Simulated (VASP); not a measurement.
All values below come from PBE GGA, VASP's PBE PAW potentials (set 64) (plane waves; VASP).

VASP ran on this input.

### INCAR
```
! general
SYSTEM  = HgS
PREC    = Accurate
ENCUT   = 300
LREAL   = .FALSE.   ! projection in real space or not
LASPH   = .TRUE.   ! aspherical one-centre terms

! electronic loop
EDIFF   = 1E-6   ! SCF stop (eV)
NELM    = 100
ALGO    = Normal   ! blocked Davidson
LMAXMIX = 6   ! l cut-off of mixed one-centre charges

! smearing
ISMEAR  = 0   ! Gaussian
SIGMA   = 0.01   ! width (eV)

! functional
GGA     = PE   ! PBE

! ions
ISIF    = 2   ! forces and stress, cell fixed

! output
LWAVE   = .FALSE.
LCHARG  = .FALSE.
```

### POSCAR
```
HgS
1
    4.4307100000     0.0000000000     0.0000000000
   -2.2153550000     3.8371070000     0.0000000000
    0.0000000000     0.0000000000     9.7455900000
Hg S
3 3
Direct
  0.2415500000   0.0000000000   0.6666670000
  0.0000000000   0.2415500000   0.3333330000
  0.7584500000   0.7584500000   0.0000000000
  0.5434900000   0.0000000000   0.1666670000
  0.0000000000   0.5434900000   0.8333330000
  0.4565100000   0.4565100000   0.5000000000
```

KPOINTS:
```
Automatic mesh
0
Gamma
5 5 2
0 0 0
```

POTCAR, in this order: Hg S (PBE.64 set). Program: vasp_std.

Output of the run:

**OUTCAR**
```
 ion  position               nearest neighbor table
   1  0.242  0.000  0.667-   5 2.39   6 2.39   3 3.74   2 3.74
   2  0.000  0.242  0.333-   4 2.39   6 2.39   3 3.74   1 3.74
   3  0.758  0.758  0.000-   4 2.39   5 2.39   2 3.74   1 3.74
   4  0.543  0.000  0.167-   2 2.39   3 2.39
   5  0.000  0.543  0.833-   1 2.39   3 2.39
   6  0.457  0.457  0.500-   1 2.39   2 2.39
  LATTYP: Found a hexagonal cell.
 ALAT       =     4.4307100000
 C/A-ratio  =     2.1995549246
 Subroutine PRICEL returns:
 Original cell was already a primitive cell.
 Subroutine GETGRP returns: Found  6 space group operations
The static configuration has the point symmetry C_2 .
 The point group associated with its full space group is D_3 .
The dynamic configuration has the point symmetry C_2 .
 Subroutine INISYM returns: Found  6 space group operations
 Subroutine IBZKPT returns following result:
 Found     10 irreducible k-points:

 Following reciprocal coordinates:
            Coordinates               Weight
  0.000000  0.000000  0.000000      1.000000
  0.200000 -0.000000  0.000000      6.000000
  0.400000 -0.000000  0.000000      6.000000
  0.200000  0.200000  0.000000      6.000000
  0.400000  0.200000  0.000000      6.000000
  0.000000  0.000000  0.500000      1.000000
  0.200000 -0.000000  0.500000      6.000000
  0.400000 -0.000000  0.500000      6.000000
  0.200000  0.200000  0.500000      6.000000
  0.400000  0.200000  0.500000      6.000000
   k-points           NKPTS =     10   k-points in BZ     NKDIM =     10   number of bands    NBANDS=     32
   number of dos      NEDOS =    301   number of ions     NIONS =      6
   total plane-waves  NPLWV =  43904
   dimension x,y,z NGX =    28 NGY =   28 NGZ =   56
   dimension x,y,z NGXF=    56 NGYF=   56 NGZF=  112
   ions per type =               3   3
   PREC   = accura    normal or accurate (medium, high low for compatibility)
   ISTART =      0    job   : 0-new  1-cont  2-samecut
   ICHARG =      2    charge: 1-file 2-atom 10-const
   ISPIN  =      1    spin polarized calculation?
   LNONCOLLINEAR =      F non collinear calculations
   LSORBIT =      F    spin-orbit coupling
   INIWAV =      1    electr: 0-lowe 1-rand  2-diag
   ENCUT  =  300.0 eV  22.05 Ry    4.70 a.u.   6.26  6.26 13.76*2*pi/ulx,y,z
   NELM   =    100;   NELMIN=  2; NELMDL= -5     # of ELM steps
   EDIFF  = 0.1E-05   stopping-criterion for ELM
   LREAL  =      F    real-space projection
   NLSPLINE    = F    spline interpolate recip. space projectors
   LMAXMIX     =    6 max onsite mixed and CHGCAR
   VOSKOWN=      0    Vosko Wilk Nusair interpolation
   EDIFFG = 0.1E-04   stopping-criterion for IOM
   NSW    =      0    number of steps for IOM
   NBLOCK =      1;   KBLOCK =      1    inner block; outer block
   IBRION =     -1    ionic relax: 0-MD 1-quasi-New 2-CG
   NFREE  =      0    steps in history (QN), initial steepest desc. (CG)
   ISIF   =      2    stress and relaxation
   ISYM   =      2    0-nonsym 1-usesym 2-fastsym
   TEIN   =    0.0    initial temperature
   TEBEG  =    0.0;   TEEND  =   0.0 temperature during run
   SMASS  =  -3.00    Nose mass-parameter (am)
   PSTRESS=    0.0 pullay stress
   NELECT =      54.0000    total number of electrons
   EFERMI =   0.00;   METHOD = LEGACY
   ISMEAR =     0;   SIGMA  =   0.01  broadening in eV -4-tet -1-fermi 0-gaus
   IALGO  =     38    algorithm
   LDIAG  =      T    sub-space diagonalisation (order eigenvalues)
   IMIX   =      4    mixing-type and parameters
     AMIX     =   0.40;   BMIX     =  1.00
     AMIX_MAG =   1.60;   BMIX_MAG =  1.00
     AMIN     =   0.10
   GGA     = PE    functional components
   VOSKOWN =     0    Vosko Wilk Nusair interpolation
   LHFCALC =     F    Hartree Fock is set to
...
```

### OSZICAR
```
       N       E                     dE             d eps       ncg     rms          rms(c)
DAV:   1     0.286631090530E+03    0.28663E+03   -0.19072E+04   640   0.986E+02
DAV:   2     0.625191560513E+00   -0.28601E+03   -0.27978E+03   744   0.289E+02
DAV:   3    -0.153411230681E+02   -0.15966E+02   -0.15903E+02   768   0.681E+01
DAV:   4    -0.155300640024E+02   -0.18894E+00   -0.18886E+00   712   0.777E+00
DAV:   5    -0.155337272542E+02   -0.36633E-02   -0.36624E-02   784   0.103E+00    0.158E+01
DAV:   6    -0.136839339773E+02    0.18498E+01   -0.51331E+00   840   0.201E+01    0.125E+01
DAV:   7    -0.136889189777E+02   -0.49850E-02   -0.15483E+00   760   0.562E+00    0.541E+00
DAV:   8    -0.136710260808E+02    0.17893E-01   -0.16645E-01   704   0.333E+00    0.739E-01
DAV:   9    -0.136686114784E+02    0.24146E-02   -0.24205E-02   728   0.138E+00    0.196E-01
DAV:  10    -0.136688805864E+02   -0.26911E-03   -0.14378E-03   736   0.209E-01    0.164E-01
DAV:  11    -0.136689993393E+02   -0.11875E-03   -0.56623E-04   712   0.165E-01    0.469E-02
DAV:  12    -0.136690157033E+02   -0.16364E-04   -0.94546E-05   712   0.622E-02    0.315E-02
DAV:  13    -0.136690177240E+02   -0.20207E-05   -0.48278E-06   704   0.164E-02    0.206E-02
DAV:  14    -0.136690161780E+02    0.15460E-05   -0.55921E-06   600   0.193E-02    0.629E-03
DAV:  15    -0.136690162925E+02   -0.11444E-06   -0.19517E-06   448   0.702E-03
   1 F= -.13669016E+02 E0= -.13669016E+02  d E =-.373833E-45
```

### OUTCAR
```
------------------------ aborting loop because EDIFF is reached ----------------------------------------
  FORCE on cell =-STRESS in cart. coord.  units (eV):
  Direction    XX          YY          ZZ          XY          YZ          ZX
  --------------------------------------------------------------------------------------
  Total       -0.5539617     -0.5539615     -0.7005626      0.0000000      0.0000000     -0.0000000
  in kB       -5.3567937     -5.3567925     -6.7744203      0.0000000      0.0000000     -0.0000000
  external PRESSURE =      -5.8293355 kB  Pullay stress =       0.0000000 kB
  volume of cell :      165.69
      direct lattice vectors                 reciprocal lattice vectors
     4.430710000  0.000000000  0.000000000     0.225697462  0.130306504  0.000000000
    -2.215355000  3.837107000  0.000000000     0.000000000  0.260613009  0.000000000
     0.000000000  0.000000000  9.745590000     0.000000000  0.000000000  0.102610514
  FREE ENERGIE OF THE ION-ELECTRON SYSTEM (eV)
  ---------------------------------------------------
  free  energy   TOTEN  =       -13.6690162925 eV

  energy  without entropy=      -13.6690162925  energy(sigma->0) =      -13.66901629
```
(Selected blocks of OUTCAR.)

OUTCAR:
```
 val. band max:        0.8608449715   @ k =   0.0000   0.0000   0.5000

 cond. band min:       2.5744277392   @ k =   0.0000   0.0000   0.0000


 Fermi energy:         0.9589137236

 k-point     1 :       0.0000    0.0000    0.0000
  band No.  band energies     occupation
      1     -11.7487      2.00000
      2     -10.9038      2.00000
      3     -10.9037      2.00000
      4      -5.9559      2.00000
      5      -5.9559      2.00000
      6      -5.4717      2.00000
      7      -5.4184      2.00000
      8      -5.4184      2.00000
      9      -5.2038      2.00000
     10      -5.0683      2.00000
     11      -4.9863      2.00000
     12      -4.9862      2.00000
     13      -4.7772      2.00000
     14      -4.7772      2.00000
     15      -4.7425      2.00000
     16      -4.7425      2.00000
     17      -4.6613      2.00000
     18      -4.6531      2.00000
     19      -2.7415      2.00000
     20      -2.7415      2.00000
     21      -0.8020      2.00000
     22      -0.6769      2.00000
     23      -0.3394      2.00000
     24      -0.3394      2.00000
     25       0.7632      2.00000
     26       0.8510      2.00000
     27       0.8510      2.00000
     28       2.5744      0.00000
     29       4.3221      0.00000
     30       4.3222      0.00000
     31       5.5569      0.00000
     32       5.5569      0.00000

 k-point     2 :       0.2000   -0.0000    0.0000
  band No.  band energies     occupation
      1     -11.6375      2.00000
      2     -10.9014      2.00000
      3     -10.8648      2.00000
      4      -5.9875      2.00000
      5      -5.9612      2.00000
      6      -5.4334      2.00000
      7      -5.3747      2.00000
      8      -5.3181      2.00000
      9      -5.1934      2.00000
     10      -4.9896      2.00000
     11      -4.9606      2.00000
     12      -4.9466      2.00000
     13      -4.7782      2.00000
     14      -4.7714      2.00000
     15      -4.7445      2.00000
     16      -4.7141      2.00000
...
```

Unless said otherwise, spin-orbit coupling is left out, though it shifts the bands of the heavy elements here.

The structure comes from a computed database's HgS entry, a phase known from measurement. The cell was not relaxed at this level.
